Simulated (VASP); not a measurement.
# NaZnH3 (Pm-3m) in VASP: notebook

NaZnH3 is run at these levels: PBE; tasks: single point, relaxation of cell and atoms.

Program: VASP 6.6.1. These are calculated values, not measurements. Logs are shortened: lines on timing, memory, paths and dates and some standing lists are left out, and cuts for length are marked.

**1. The cell of the first run**

It takes space group Pm-3m (No. 221, cubic). Conventional cell: a = 3.684 Å, b = 3.684 Å, c = 3.684 Å, α = 90.00°, β = 90.00°, γ = 90.00°. Na (site symmetry m-3m) has 12 H at 2.61 Å and 8 Zn at 3.19 Å within 3.4 Å. Within 2.4 Å of Zn (site symmetry m-3m) lie 6 H at 1.84 Å. Within 2.4 Å of H (site symmetry 4/mmm) lie 2 Zn at 1.84 Å.

**2. Single point, PBE**

INCAR

```
SYSTEM = NaZnH3
PREC     = Accurate       ! precision mode
ENCUT    = 520            ! plane-wave cutoff, eV
EDIFF    = 1E-6           ! SCF threshold, eV
ISMEAR   = 0              ! smearing method
SIGMA    = 0.03           ! smearing width, eV
LREAL    = .FALSE.        ! projectors in reciprocal space
LASPH    = .TRUE.         ! aspherical terms in the spheres
NELM     = 80             ! most SCF steps
ALGO     = Normal         ! electronic algorithm
ISIF     = 2              ! what is computed and relaxed
LWAVE    = .FALSE.        ! write WAVECAR
LCHARG   = .FALSE.        ! write CHGCAR
GGA      = PE             ! functional
NBANDS   = 19             ! bands
```

KPOINTS

```
Automatic mesh
0
G
  6 6 6
  0 0 0
```

POSCAR

```
NaZnH3
1.0
    3.6842843625      0.0000000000      0.0000000000
    0.0000000000      3.6842843625      0.0000000000
    0.0000000000      0.0000000000      3.6842843625
Na Zn H
1 1 3
Direct
    0.0000000000      0.0000000000      0.0000000000
    0.5000000000      0.5000000000      0.5000000000
    0.5000000000      0.0000000000      0.5000000000
    0.5000000000      0.5000000000      0.0000000000
    0.0000000000      0.5000000000      0.5000000000
```

Potentials or basis: VASP PAW PBE potentials, release 64 (Na_pv, Zn, H).

Started as:

```bash
$ cat potpaw_PBE.64/Na_pv/POTCAR potpaw_PBE.64/Zn/POTCAR potpaw_PBE.64/H/POTCAR > POTCAR
$ mpirun -np 1 vasp_std > vasp.out
```

OUTCAR:

```text
SYSTEM = NaZnH3
   PREC = Accurate
   ENCUT = 520
   EDIFF = 1E-6
   ISMEAR = 0
   LREAL = .FALSE.
   LASPH = .TRUE.
   NELM = 80
   ISIF = 2
   GGA = PE

 ion  position               nearest neighbor table
   1  0.000  0.000  0.000-
   2  0.500  0.500  0.500-   3 1.84   4 1.84   5 1.84   4 1.84   3 1.84   5 1.84
   3  0.500  0.000  0.500-   2 1.84   2 1.84
   4  0.500  0.500  0.000-   2 1.84   2 1.84
   5  0.000  0.500  0.500-   2 1.84   2 1.84

  LATTYP: Found a simple cubic cell.
 ALAT       =     3.6842843625

  Lattice vectors:

 A1 = (   3.6842843625,   0.0000000000,   0.0000000000)
 A2 = (   0.0000000000,   3.6842843625,   0.0000000000)
 A3 = (   0.0000000000,   0.0000000000,   3.6842843625)

Analysis of symmetry for initial positions (statically):
=====================================================================
 Subroutine PRICEL returns:
 Original cell was already a primitive cell.

 Routine SETGRP: Setting up the symmetry group for a
 simple cubic supercell.

 Subroutine GETGRP returns: Found 48 space group operations
 (whereof 48 operations were pure point group operations)
 out of a pool of 48 trial point group operations.

The static configuration has the point symmetry O_h .

Analysis of symmetry for dynamics (positions and initial velocities):
=====================================================================
 Subroutine PRICEL returns:
 Original cell was already a primitive cell.

 Routine SETGRP: Setting up the symmetry group for a
 simple cubic supercell.

 Subroutine GETGRP returns: Found 48 space group operations
 (whereof 48 operations were pure point group operations)
 out of a pool of 48 trial point group operations.

The dynamic configuration has the point symmetry O_h .

 Subroutine INISYM returns: Found 48 space group operations
 (whereof 48 operations are pure point group operations),
 and found     1 'primitive' translations

----------------------------------------------------------------------------------------

                                     Primitive cell

  volume of cell :      50.0103

  direct lattice vectors                    reciprocal lattice vectors
     3.684284363  0.000000000  0.000000000     0.271423132  0.000000000  0.000000000
     0.000000000  3.684284363  0.000000000     0.000000000  0.271423132  0.000000000
     0.000000000  0.000000000  3.684284363     0.000000000  0.000000000  0.271423132

  length of vectors
     3.684284363  3.684284363  3.684284363     0.271423132  0.271423132  0.271423132

  position of ions in fractional coordinates (direct lattice)
     0.000000000  0.000000000  0.000000000
     0.500000000  0.500000000  0.500000000
     0.500000000  0.000000000  0.500000000
     0.500000000  0.500000000  0.000000000
     0.000000000  0.500000000  0.500000000

  ion indices of the primitive-cell ions
   primitive index   ion index
                 1           1
                 2           2
                 3           3
                 4           4
                 5           5

----------------------------------------------------------------------------------------

 KPOINTS: Automatic mesh

Automatic generation of k-mesh.
 Grid dimensions read from file:
 generate k-points for:    6    6    6

 Generating k-lattice:

  Cartesian coordinates                     Fractional coordinates (reciprocal lattice)
     0.045237189  0.000000000  0.000000000     0.166666667  0.000000000  0.000000000
     0.000000000  0.045237189  0.000000000     0.000000000  0.166666667  0.000000000
     0.000000000  0.000000000  0.045237189     0.000000000  0.000000000  0.166666667

  Length of vectors
     0.045237189  0.045237189  0.045237189

  Shift w.r.t. Gamma in fractional coordinates (k-lattice)
     0.000000000  0.000000000  0.000000000

 Subroutine IBZKPT returns following result:
 ===========================================

 Found     20 irreducible k-points:

 Following reciprocal coordinates:
            Coordinates               Weight
  0.000000  0.000000  0.000000      1.000000
  0.166667  0.000000  0.000000      6.000000
  0.333333  0.000000  0.000000      6.000000
  0.500000  0.000000  0.000000      3.000000
  0.166667  0.166667  0.000000     12.000000
  0.333333  0.166667  0.000000     24.000000
[... 12 lines left out ...]
  0.500000  0.500000  0.333333      6.000000
  0.500000  0.500000  0.500000      1.000000
   k-points           NKPTS =     20   k-points in BZ     NKDIM =     20   number of bands    NBANDS=     19
   number of dos      NEDOS =    301   number of ions     NIONS =      5
   total plane-waves  NPLWV =  21952
   dimension x,y,z NGX =    28 NGY =   28 NGZ =   28
   dimension x,y,z NGXF=    56 NGYF=   56 NGZF=   56
   ions per type =               1   1   3
   NGX,Y,Z   is equivalent  to a cutoff of  12.63, 12.63, 12.63 a.u.
   NGXF,Y,Z  is equivalent  to a cutoff of  25.27, 25.27, 25.27 a.u.
 SYSTEM =  NaZnH3
   PREC   = accura    normal or accurate (medium, high low for compatibility)
   ISTART =      0    job   : 0-new  1-cont  2-samecut
   ICHARG =      2    charge: 1-file 2-atom 10-const
   ISPIN  =      1    spin polarized calculation?
   LNONCOLLINEAR =      F non collinear calculations
   LSORBIT =      F    spin-orbit coupling
   LASPH  =      T    aspherical Exc in radial PAW
   ENCUT  =  520.0 eV  38.22 Ry    6.18 a.u.   6.85  6.85  6.85*2*pi/ulx,y,z
   NELM   =     80;   NELMIN=  2; NELMDL= -5     # of ELM steps
   EDIFF  = 0.1E-05   stopping-criterion for ELM
   LREAL  =      F    real-space projection
   EDIFFG = 0.1E-04   stopping-criterion for IOM
   NSW    =      0    number of steps for IOM
   IBRION =     -1    ionic relax: 0-MD 1-quasi-New 2-CG
   NFREE  =      0    steps in history (QN), initial steepest desc. (CG)
   ISIF   =      2    stress and relaxation
   ISYM   =      2    0-nonsym 1-usesym 2-fastsym
   POTIM  = 0.5000    time-step for ionic-motion
   TEBEG  =    0.0;   TEEND  =   0.0 temperature during run
   PSTRESS=    0.0 pullay stress
   NELECT =      22.0000    total number of electrons
   NUPDOWN=      -1.0000    fix difference up-down
   EMIN   =  10.00;   EMAX   =-10.00  energy-range for DOS
   EFERMI =   0.00;   METHOD = LEGACY
   ISMEAR =     0;   SIGMA  =   0.03  broadening in eV -4-tet -1-fermi 0-gaus
   EFERMI_NEDOS =   21; number of points for ismear=-14 and -15
   IALGO  =     38    algorithm
   IMIX   =      4    mixing-type and parameters
     AMIX     =   0.40;   BMIX     =  1.00
     AMIX_MAG =   1.60;   BMIX_MAG =  1.00
  volume/ion in A,a.u.               =      10.00        67.50
  Fermi-wavevector in a.u.,A,eV,Ry     =   1.245076  2.352853 21.091950  1.550215
  Thomas-Fermi vector in A             =   2.379315
   LORBIT       =      0    0 simple, 1 ext, 2 COOP (PROOUT), +10 PAW based schemes
   GGA     = PE    functional components
   LHFCALC =     F    Hartree Fock is set to
   AEXX    =    0.0000 exact exchange contribution
   IVDW    =     0    specifies the selected vdW correction
   LEPSILON=     F    determine dielectric tensor
   LRPA    =     F    only Hartree local field effects (RPA)
 non-spin polarized calculation
 Gauss-broadening in eV      SIGMA  =   0.03
  energy-cutoff  :      520.00
  volume of cell :       50.01
 maximum number of plane-waves:      1376
 NGX is ok and might be reduce to    28
   NGX = 13   NGY = 13   NGZ = 13

 number of electron      22.0000016 magnetization

 Free energy of the ion-electron system (eV)
  ---------------------------------------------------
  ext. energy  EPLUGINS =         0.00000000
  ---------------------------------------------------
  free energy    TOTEN  =       -12.61479212 eV

  energy without entropy =      -12.61436361  energy(sigma->0) =      -12.61457786

 E-fermi :   1.7485     XC(G=0):  -9.2302

 val. band max:        1.5446130688   @ k =   0.1667   0.0000   0.0000
 cond. band min:       1.7576668614   @ k =   0.3333   0.0000   0.0000
 fundamental gap:      0.2130537926
 Fermi energy:         1.7485297555

 k-point     1 :       0.0000    0.0000    0.0000
  band No.  band energies     occupation
      1     -22.8949      2.00000
      2     -22.8949      2.00000
      3     -22.8949      2.00000
      4      -7.7357      2.00000
      5      -6.2945      2.00000
      6      -6.2945      2.00000
[... 11 lines left out ...]
     18      15.3347      0.00000
     19      16.5586      0.00000

 k-point     2 :       0.1667    0.0000    0.0000
  band No.  band energies     occupation
      1     -22.9015      2.00000
      2     -22.8943      2.00000
      3     -22.8943      2.00000
      4      -7.4753      2.00000
      5      -6.2854      2.00000
      6      -6.2082      2.00000
[... 11 lines left out ...]
     18      13.7430      0.00000
     19      13.7430      0.00000

 k-point     3 :       0.3333    0.0000    0.0000
  band No.  band energies     occupation
      1     -22.9147      2.00000
      2     -22.8932      2.00000
      3     -22.8932      2.00000
      4      -6.9128      2.00000
      5      -6.2672      2.00000
      6      -5.7933      2.00000
[... 11 lines left out ...]
     18      11.4785      0.00000
     19      12.3414      0.00000

 k-point     4 :       0.5000    0.0000    0.0000
  band No.  band energies     occupation
      1     -22.9213      2.00000
      2     -22.8926      2.00000
      3     -22.8926      2.00000
      4      -6.6821      2.00000
      5      -6.2581      2.00000
      6      -5.5471      2.00000
[... 11 lines left out ...]
     18      10.4980      0.00000
     19      13.3524      0.00000

 k-point     5 :       0.1667    0.1667    0.0000
  band No.  band energies     occupation
      1     -22.9012      2.00000
      2     -22.9003      2.00000
      3     -22.8937      2.00000
      4      -7.2125      2.00000
      5      -6.2313      2.00000
      6      -6.1704      2.00000
[... 11 lines left out ...]
     18      13.1325      0.00000
     19      13.8602      0.00000

 k-point     6 :       0.3333    0.1667    0.0000
  band No.  band energies     occupation
      1     -22.9137      2.00000
      2     -22.8993      2.00000
      3     -22.8926      2.00000
      4      -6.6816      2.00000
      5      -6.1855      2.00000
      6      -5.7639      2.00000
[... 11 lines left out ...]
     18      11.9557      0.00000
     19      14.0814      0.00000

 k-point     7 :       0.5000    0.1667    0.0000
  band No.  band energies     occupation
      1     -22.9201      2.00000
      2     -22.8986      2.00000
      3     -22.8921      2.00000
      4      -6.5075      2.00000
      5      -6.1690      2.00000
      6      -5.5790      2.00000
[... 11 lines left out ...]
     18      12.3210      0.00000
     19      13.0518      0.00000

 k-point     8 :       0.3333    0.3333    0.0000
  band No.  band energies     occupation
      1     -22.9121      2.00000
      2     -22.9112      2.00000
      3     -22.8915      2.00000
      4      -6.4065      2.00000
      5      -5.8178      2.00000
      6      -5.6350      2.00000
[... 168 lines left out ...]
 k-point    16 :       0.5000    0.5000    0.1667
  band No.  band energies     occupation
      1     -22.9157      2.00000
      2     -22.9157      2.00000
      3     -22.8960      2.00000
      4      -6.1429      2.00000
      5      -5.6484      2.00000
      6      -5.5661      2.00000
[... 11 lines left out ...]
     18      13.6316      0.00000
     19      13.6316      0.00000

 k-point    17 :       0.3333    0.3333    0.3333
  band No.  band energies     occupation
      1     -22.9097      2.00000
      2     -22.9086      2.00000
      3     -22.9086      2.00000
      4      -5.7976      2.00000
      5      -5.7976      2.00000
      6      -5.6138      2.00000
[... 11 lines left out ...]
     18      13.2810      0.00000
     19      17.0785      0.00000

 k-point    18 :       0.5000    0.3333    0.3333
  band No.  band energies     occupation
      1     -22.9148      2.00000
      2     -22.9084      2.00000
      3     -22.9078      2.00000
      4      -5.7897      2.00000
      5      -5.6786      2.00000
      6      -5.6209      2.00000
[... 11 lines left out ...]
     18      15.4344      0.00000
     19      15.9719      0.00000

 k-point    19 :       0.5000    0.5000    0.3333
  band No.  band energies     occupation
      1     -22.9138      2.00000
      2     -22.9138      2.00000
      3     -22.9073      2.00000
      4      -5.7381      2.00000
      5      -5.6354      2.00000
      6      -5.6091      2.00000
[... 11 lines left out ...]
     18      16.0035      0.00000
     19      16.0035      0.00000

 k-point    20 :       0.5000    0.5000    0.5000
  band No.  band energies     occupation
      1     -22.9129      2.00000
      2     -22.9129      2.00000
      3     -22.9129      2.00000
      4      -5.6290      2.00000
      5      -5.6290      2.00000
      6      -5.6290      2.00000
[... 11 lines left out ...]
     18      16.8375      0.00000
     19      16.8375      0.00000

------------------------ aborting loop because EDIFF is reached ----------------------------------------

  FORCE on cell =-STRESS in cart. coord.  units (eV):
  Direction    XX          YY          ZZ          XY          YZ          ZX
  --------------------------------------------------------------------------------------
  -------------------------------------------------------------------------------------
  Total       -0.0016644     -0.0016644     -0.0016644      0.0000000      0.0000000     -0.0000000
  in kB       -0.0533222     -0.0533222     -0.0533222      0.0000000      0.0000000     -0.0000000
  external PRESSURE =      -0.0533222 kB  Pullay stress =       0.0000000 kB

 VOLUME and BASIS-vectors are now :
 -----------------------------------------------------------------------------
  energy-cutoff  :      520.00
  volume of cell :       50.01
      direct lattice vectors                 reciprocal lattice vectors
     3.684284363  0.000000000  0.000000000     0.271423132  0.000000000  0.000000000
     0.000000000  3.684284363  0.000000000     0.000000000  0.271423132  0.000000000
     0.000000000  0.000000000  3.684284363     0.000000000  0.000000000  0.271423132

 POSITION                                       TOTAL-FORCE (eV/Angst)
 -----------------------------------------------------------------------------------
      0.00000      0.00000      0.00000         0.000000      0.000000      0.000000
      1.84214      1.84214      1.84214         0.000000      0.000000      0.000000
      1.84214      0.00000      1.84214         0.000000      0.000000      0.000000
      1.84214      1.84214      0.00000         0.000000      0.000000      0.000000
      0.00000      1.84214      1.84214         0.000000      0.000000      0.000000
 -----------------------------------------------------------------------------------
    total drift:                                0.000000      0.000000      0.000000

  FREE ENERGIE OF THE ION-ELECTRON SYSTEM (eV)
  ---------------------------------------------------
  free  energy   TOTEN  =       -12.6147921161 eV

  energy  without entropy=      -12.6143636097  energy(sigma->0) =      -12.61457786
```

It took 27 s on 1 thread of Intel Xeon 8259CL, shared host; peak memory 0.16 GiB.

What came out:

```
Free energy            : -12.6148 eV
Pressure               : 0.0 GPa
Band gap on the k mesh : zero (bands 11 and 12 overlap by 1.59 eV)
```

**3. Relaxation of cell and atoms, PBE**

This run uses another cell than the first one, of 9.52 Å³/atom.

INCAR

```
PREC     = Accurate       # precision mode
ENCUT    = 600            # plane-wave cutoff, eV
EDIFF    = 1E-6           # SCF threshold, eV
ISMEAR   = 0              # smearing method
SIGMA    = 0.03           # smearing width, eV
LREAL    = False          # projectors in reciprocal space
LASPH    = True           # aspherical terms in the spheres
NELM     = 80             # most SCF steps
ALGO     = Normal         # electronic algorithm
ISIF     = 3              # what is computed and relaxed
LWAVE    = False          # write WAVECAR
LCHARG   = False          # write CHGCAR
GGA      = PE             # functional
IBRION   = 2              # ionic algorithm
NSW      = 80             # ionic steps
EDIFFG   = -0.02          # ionic threshold
```

KPOINTS

```
Automatic mesh
0
Gamma
  6 6 6
```

POSCAR, as its differences from that of step 2:

```diff
@@ -2,5 +2,5 @@
 1.0
-    3.6842843625      0.0000000000      0.0000000000
-    0.0000000000      3.6842843625      0.0000000000
-    0.0000000000      0.0000000000      3.6842843625
+    3.6247004758      0.0000000000      0.0000000000
+    0.0000000000      3.6247004758      0.0000000000
+    0.0000000000      0.0000000000      3.6247004758
 Na Zn H
```

Potentials or basis: VASP PAW PBE potentials, release 64 (Na_pv, Zn, H).

Started as:

```bash
$ cat potpaw_PBE.64/Na_pv/POTCAR potpaw_PBE.64/Zn/POTCAR potpaw_PBE.64/H/POTCAR > POTCAR
$ mpirun -np 1 vasp_std > vasp.out
```

Run time: 67 s. Hardware: 1 thread of Intel Xeon 8259CL, shared host; peak memory 0.18 GiB.

The run converged. Its results:

```
Free energy                           : -12.6147 eV
Relaxed volume                        : 10.00 Å³/atom
Relaxed cell                          : a = 3.684 Å, b = 3.684 Å, c = 3.684 Å, α = 90.00°, β = 90.00°, γ = 90.00°
Space group after relaxing (to 0.1 Å) : Pm-3m (No. 221)
Energy gained by relaxing             : 4.1 meV/atom
Ionic steps                           : 3
Pressure after relaxing               : 0.1 GPa
Band gap on the k mesh                : zero (bands 11 and 12 overlap by 1.59 eV)
```

Step by step:
| step | energy change (eV) | largest force (eV/Å) | pressure (GPa) | volume (Å³) |
| --- | --- | --- | --- | --- |
| 1 | 0.0000 | 0.0000 | 2.83 | 47.62 |
| 2 | -0.0150 | 0.0000 | 1.39 | 48.79 |
| 3 | -0.0203 | 0.0000 | 0.10 | 49.99 |

Final structure:
```
Na Zn H
1.0
     3.68372    0.00000    0.00000
     0.00000    3.68372    0.00000
     0.00000    0.00000    3.68372
Na Zn H
1 1 3
Direct
  0.00000 0.00000 0.00000
  0.50000 0.50000 0.50000
  0.50000 0.00000 0.50000
  0.50000 0.50000 0.00000
  0.00000 0.50000 0.50000
```

Levels at points of the mesh, in eV from the Fermi level:
| k point | band 9 | band 10 | band 11 | band 12 | band 13 | band 14 |
| --- | --- | --- | --- | --- | --- | --- |
| (0.00, 0.00, 0.00) | -7.24 | -0.30 | -0.30 | 3.40 | 3.40 | 3.40 |
| (0.50, 0.00, 0.00) | -6.67 | -5.68 | 0.13 | 4.70 | 4.70 | 5.52 |
| (0.50, 0.50, 0.00) | -5.16 | -4.87 | -4.87 | 2.10 | 5.14 | 6.38 |
| (0.50, 0.50, 0.50) | -4.35 | -4.35 | -4.35 | -1.47 | 3.58 | 3.58 |

The gap in the log of VASP goes by the Fermi energy; the results here count the filled bands.